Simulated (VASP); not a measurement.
# GaBr₂Cl: constrained RPA: how the levels kept from screening move one pair's Coulomb integrals

GaBr₂Cl, molecule in box, 4 atoms in the cell. PBE, constrained RPA for the effective Coulomb interaction; PAW potentials Cl_GW, Ga_d_GW, Br_GW (PBE set).

Room added around the molecule (Å): 8; Target states: HOMO and LUMO; Empty bands asked for: 383; Cutoff of the response function (eV): 80.

## Input

INCAR.step1:
```
SYSTEM = GaBr2Cl
ALGO = Normal
EDIFF = 1E-7
ENCUT = 420
GGA = PE
ISMEAR = -1
LASPH = .True.
LCHARG = .False.
LWAVE = .True.
NELM = 150
PREC = Accurate
SIGMA = 0.02
```

INCAR.step2, as INCAR.step1 but for:
```
- NELM = 150
+ LOPTICS = .True.
+ NBANDS = 400
+ NELM = 40
+ NELMIN = 12
```

INCAR.step3:
```
SYSTEM = GaBr2Cl
ALGO = CRPA
ENCUT = 420
ENCUTGW = 80
GGA = PE
ISMEAR = -1
LASPH = .True.
LCHARG = .False.
LOCALIZED_BASIS = BLOCH
LWAVE = .False.
NBANDS = 400
NTARGET_STATES = 17 18
PREC = Accurate
PRECFOCK = Fast
SIGMA = 0.02
```

INCAR.step4, as INCAR.step3 but for:
```
+ NCRPA_BANDS = 17 18
```

INCAR.step5 to INCAR.step6 change the same tag again: NCRPA_BANDS = 16 17 18 19, 15 16 17 18 19 20.

KPOINTS:
```
k-points
0
Gamma
  1 1 1
```

POSCAR:
```
GaBr2Cl
1.0
    9.7300000000      0.0000000000      0.0000000000
    0.0000000000     11.6400000000      0.0000000000
    0.0000000000      0.0000000000     11.2600000000
Cl Ga Br
1 1 2
Direct
    0.5890596100      0.5865120200      0.6448623400
    0.5140955800      0.5298539500      0.4783259300
    0.5382476900      0.3436941600      0.4260079900
    0.4109403900      0.6563058400      0.3551376600
```

Commands (each step's output is kept before the next begins):
```
cat potpaw_PBE.64/Cl_GW/POTCAR potpaw_PBE.64/Ga_d_GW/POTCAR potpaw_PBE.64/Br_GW/POTCAR > POTCAR
cp INCAR.step1 INCAR
mpirun -np 4 vasp_std > vasp.out
cp INCAR.step2 INCAR
mpirun -np 4 vasp_std > vasp.out
cp INCAR.step3 INCAR
mpirun -np 4 vasp_std > vasp.out
rm WFULL*.tmp
cp INCAR.step4 INCAR
mpirun -np 4 vasp_std > vasp.out
rm WFULL*.tmp
cp INCAR.step5 INCAR
mpirun -np 4 vasp_std > vasp.out
rm WFULL*.tmp
cp INCAR.step6 INCAR
mpirun -np 4 vasp_std > vasp.out
```

## Result

- Smallest screened Coulomb mean in the table (eV): 5.56
- Largest (eV): 5.59

The same integrals with different levels kept from screening:

| Transitions left out of the screening | Number of target states | Screened Coulomb mean (eV) | Screened exchange between states (eV) | Bare exchange between states (eV) |
|---|---|---|---|---|
| nothing | 2 | 5.56 | 0.13 | 0.19 |
| HOMO and LUMO (bands 17 to 18) | 2 | 5.56 | 0.14 | 0.19 |
| HOMO-1 to LUMO+1 (bands 16 to 19) | 2 | 5.57 | 0.14 | 0.19 |
| HOMO-2 to LUMO+2 (bands 15 to 20) | 2 | 5.59 | 0.14 | 0.19 |

Target levels:

| Band | Energy (eV) | Occupation |
|---|---|---|
| 17 | -6.90 | 1.00 |
| 18 | -2.67 | 0.00 |

VASP 6.6.1 took 435 s on 4 cores (AMD EPYC 7R13 (Zen 3)), a shared host.
